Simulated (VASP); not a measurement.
Consider the following.

```xyz
2
Lattice="0.0000 2.2350 2.2350 2.2350 0.0000 2.2350 2.2350 2.2350 0.0000" Properties=species:S:1:pos:R:3 pbc="T T T"
Nb     0.0000     0.0000     0.0000
C      2.2350     2.2350     2.2350
```

All values below come from PBE GGA, VASP's PBE PAW potentials (set 64) (plane waves; VASP). Numerical set-up: 300 eV cut-off, 13×13×13 Γ-centred mesh, first-order Methfessel-Paxton smearing of 0.10 eV, potentials Nb_sv C.

At this cut-off the stress carries a Pulay error, which pulls relaxed volumes low.

Q: Give the stress tensor in GPa (positive for a compressed cell).

A: 
```
-4.78   0.00   0.00
 0.00  -4.78   0.00
 0.00   0.00  -4.78
```
The pressure is its mean diagonal, -4.78 GPa.

The compound is NbC in the rock salt structure. The cell was not relaxed at this level. The run is one of a series of settings (ENCUT = 300 against the base run), some of them coarse on purpose. The electron count is odd and the run is not spin-polarised, which forces a metal.
